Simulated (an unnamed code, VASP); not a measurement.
# Cross-check of Zn27Ge16O59 (glassy 63ZnO-37GeO2 (mol %)) between VASP and the unnamed code, part 2 of 2

One calculation is typed for both programs; each brings its own data sets. How far apart do they land? Of the first pair: The structure shown is the start of the unnamed-code relaxation below; VASP solves that cell, so the two are compared at the walk's first step.

VASP 6.6.1 and the unnamed code.

So far. Step 3 (VASP: single point, PBE, start cell, pair 1): The run ends at a pressure of -0.16 GPa, with forces up to 0.53 eV/Å.

### 6. VASP: single point, PBE, relaxed atoms in a fixed cell, pair 2

Level of this step: PBE, spin-polarised from a ferromagnetic start; plane waves and PAW (Zn, Ge_d, O) (VASP).

The same cell, functional, mesh and smearing now go to VASP, with its own data sets.

Contents of INCAR:

```
SYSTEM = Zn27Ge16O59
PREC = Accurate
ENCUT = 520
EDIFF = 1E-06
NELM = 200
ISMEAR = -1
SIGMA = 0.01
LREAL = Auto
ALGO = Normal
GGA = PE
NELECT = 901
NBANDS = 528
ISPIN = 2
MAGMOM = 0.04 0 0.04 0 0.01 0.01 0 0.03 0 0 0 0 0 0 0.01 0 0 0 0 0.02 0 0 0 0 0 0 0 -0 -0 -0 -0 -0 -0 -0 -0 0 -0 0 0 -0 0 0 -0 0.04 0 -0 0.01 0.01 0 0 0 0 0 -0 0 0 0 0 0 0 0 0 0 0 0 0.01 0 0.01 0 0 -0 0 0 0.02 0.05 0.01 0.01 0 0 0.01 0 0.01 0 0.07 0.01 0.06 0 0.03 0 0.18 0.03 0.01 0 0 0 0 0 0.06 0.01 0.02 0 0.04
LORBIT = 11
LWAVE = .FALSE.
LCHARG = .FALSE.
ISIF = 2
LASPH = .TRUE.
GGA_COMPAT = .FALSE.
NCORE = 2
```

Contents of POSCAR:

```
Zn27Ge16O59
1.0
   11.1778700000      0.0000000000      0.0000000000
    0.0000000000     11.1778700000      0.0000000000
    0.0000000000      0.0000000000     11.1778700000
Zn Ge O
27 16 59
Direct
    0.4153900000      0.3136800000      0.2557200000
    0.5079300000      0.7995500000      0.3276600000
    0.7206500000      0.4907200000      0.0575100000
    0.8128400000      0.0765000000      0.4920500000
    0.4082200000      0.1794700000      0.4958000000
    0.4946000000      0.3154200000      0.9884400000
    0.8133300000      0.8228300000      0.6305900000
    0.2466900000      0.5063000000      0.2396400000
    0.2099800000      0.8722100000      0.2329100000
    0.9841300000      0.4286300000      0.3611600000
    0.0537100000      0.0313900000      0.1025500000
    0.2482800000      0.3866600000      0.4703100000
    0.9178300000      0.5992800000      0.5737500000
    0.6655100000      0.2961800000      0.3967600000
    0.8249000000      0.6404300000      0.8197100000
    0.0343100000      0.2527900000      0.9610300000
    0.3150400000      0.3285300000      0.7382300000
    0.5948100000      0.7057800000      0.5781100000
    0.0973300000      0.8296900000      0.6636500000
    0.5822700000      0.1205100000      0.2084000000
    0.0253700000      0.6633100000      0.3288600000
    0.7123600000      0.5814800000      0.3635500000
    0.9875100000      0.5114600000      0.0798800000
    0.1479000000      0.1870300000      0.3102200000
    0.3367300000      0.6221000000      0.7231600000
    0.0324800000      0.9134100000      0.4280200000
    0.7872700000      0.8409000000      0.3382000000
    0.7262600000      0.3605400000      0.8079300000
    0.5937500000      0.8743000000      0.1021600000
    0.0982900000      0.5277900000      0.8320700000
[... 66 atom lines left out ...]
    0.8434500000      0.0702300000      0.8567400000
    0.4235800000      0.4915800000      0.2674000000
    0.4499400000      0.0514100000      0.5921400000
    0.9653700000      0.7830900000      0.5515700000
    0.2282500000      0.7195600000      0.6270400000
    0.7544600000      0.6536600000      0.6457300000
```

Contents of KPOINTS:

```
Automatic mesh
0
Gamma
1 1 1
0 0 0
```

The projector-augmented-wave data sets are Zn, Ge_d and O (PBE family, release 64).

Started as:

```
$ mpirun -np 8 vasp_gam
```

Output:

```text
[... set-up lines as in an earlier step ...]
 entering main loop
       N       E                     dE             d eps       ncg     rms          rms(c)
DAV:   1     0.241525986839E+05    0.24153E+05   -0.33680E+05  2384   0.392E+03
DAV:   2     0.572824985786E+04   -0.18424E+05   -0.17349E+05  2112   0.106E+03
DAV:   3     0.297006545568E+03   -0.54312E+04   -0.50728E+04  2208   0.382E+02
DAV:   4    -0.576036335093E+03   -0.87304E+03   -0.85132E+03  2312   0.169E+02
DAV:   5    -0.634814341921E+03   -0.58778E+02   -0.57763E+02  2424   0.465E+01BRMIX: very serious problems
 the old and the new charge density differ
 old charge density:   902.00000 new  901.00001
    0.668E+01
DAV:   6    -0.530767482252E+03    0.10405E+03   -0.29950E+02  3616   0.106E+02    0.334E+01
DAV:   7    -0.542210622160E+03   -0.11443E+02   -0.16429E+02  2744   0.278E+01    0.254E+01
DAV:   8    -0.540174996590E+03    0.20356E+01   -0.22546E+01  2992   0.264E+01    0.139E+01
DAV:   9    -0.540309088701E+03   -0.13409E+00   -0.12005E+01  3200   0.153E+01    0.752E+00
[...]
DAV:  27    -0.539744660708E+03    0.36679E-05   -0.25112E-05  2368   0.142E-02    0.294E-02
DAV:  28    -0.539744664643E+03   -0.39350E-05   -0.28667E-05  2040   0.101E-02    0.302E-02
DAV:  29    -0.539744664994E+03   -0.35163E-06   -0.76841E-06  1936   0.929E-03
   1 F= -.53974466E+03 E0= -.53973829E+03  d E =-.127444E-01  mag=    -1.0002
```

OUTCAR, selected parts (step 6):

```text
  FREE ENERGIE OF THE ION-ELECTRON SYSTEM (eV)
  ---------------------------------------------------
  free  energy   TOTEN  =      -539.7446649945 eV

  energy  without entropy=     -539.7319205795  energy(sigma->0) =     -539.73829279

 magnetization (x)
# of ion       s       p       d       tot
------------------------------------------
    1        0.003   0.000  -0.036  -0.032
    2        0.000   0.000  -0.001  -0.001
    3        0.002   0.001  -0.040  -0.037
    4        0.000   0.000  -0.001  -0.001
    5        0.001  -0.001  -0.006  -0.006
    6        0.002   0.002  -0.014  -0.010
    7        0.001  -0.000  -0.003  -0.002
    8        0.002   0.002  -0.034  -0.030
    9        0.000  -0.000  -0.000  -0.000
   10        0.000   0.000  -0.002  -0.002
   11        0.000   0.000  -0.000  -0.000
   12        0.000   0.000  -0.001  -0.001
   13        0.001  -0.000  -0.004  -0.003
[...]
--------------------------------------------------
tot          0.009  -0.699  -0.191  -0.881

[... 2 further parts left out ...]
[key lines of the parts left out:]
E-fermi :   1.0277
```

The run ends at a pressure of -0.16 GPa, with forces up to 0.12 eV/Å.

### 7. Comparison

What differs besides the data sets and the points named for the pairs above, as far as they apply: site moments are counted in spheres of each program's own size. Total energies have different zeros and are not compared.

Both answers:

```csv
quantity,unnamed code,VASP,difference
total moment (μB),-1.00,-1.00,0.00
moment on O90 (μB),-0.18,-0.18,0.00
moment on O84 (μB),-0.07,-0.07,0.00
moment on O98 (μB),-0.06,-0.06,0.00
moment on O86 (μB),-0.06,-0.06,0.00
moment on O75 (μB),-0.05,-0.05,0.00
```

Forces on 7 of the 102 atoms, those with the largest forces and the largest differences (eV/Å; atoms numbered as in POSCAR):

```csv
atom,"unnamed code x, y, z","VASP x, y, z"
O47,"0.001, 0.013, -0.001","-0.007, 0.108, 0.011"
O59,"0.003, 0.001, 0.001","0.027, -0.054, -0.102"
O64,"-0.004, -0.001, 0.007","-0.086, -0.035, 0.073"
O65,"0.001, -0.001, -0.004","0.025, 0.081, 0.043"
O70,"0.002, 0.001, -0.001","0.033, 0.082, -0.064"
O73,"-0.004, 0.000, 0.006","-0.081, 0.015, 0.058"
O99,"0.002, 0.003, -0.016","0.062, -0.079, 0.056"
```

The forces differ by 31 meV/Å r.m.s., where the r.m.s. force is 0.006 eV/Å in the unnamed code and 0.032 eV/Å in VASP: the atoms lie near their places of rest in the unnamed code, so a percentage would say little (all taken over all components). VASP's last cycles still show a density residual of 3e-03, so its state may not be settled. Without spin-orbit coupling the overall direction of the spins is arbitrary; the signs of the unnamed code's moments are turned here to match VASP's. The cell carries a charge of +1 e against a uniform background, so its pressure also hangs on how the neutralising background is counted, and in a defect's cell a gap may be the spacing between its levels.

### 8. Outcome

| Item | Value |
| --- | --- |
| r.m.s. force difference (single point, PBE, start cell, pair 1) | 31 meV/Å |
| r.m.s. force difference (single point, PBE, relaxed atoms in a fixed cell, pair 2) | 31 meV/Å |

**Reading.** The r.m.s. force difference is 31 meV/Å (single point, PBE, start cell, pair 1), beyond the 12 meV/Å picked in this series as the mark of a large difference. What causes the difference of the single point, PBE, start cell, pair 1 pair stays open here. What causes the difference of the single point, PBE, relaxed atoms in a fixed cell, pair 2 pair stays open here. Such differences can come from data sets, numerical settings and the points named under the comparisons, not from the functional's error against experiment.

[Lines on the potential files, build, host, timing and source positions are cut from VASP's logs without a mark.]

[Logs are printed without paths, hosts, clocks, repeated set-up lines and the standing remarks that a program may print on its own settings, such as how far it seeks lower states.]

[Hosts, paths, dates, database ids (printed as entryN), source tags and the programs' standing remarks are cut or masked in the printed files.]

[VASP runs that did not converge can be left out without a line of their own.]
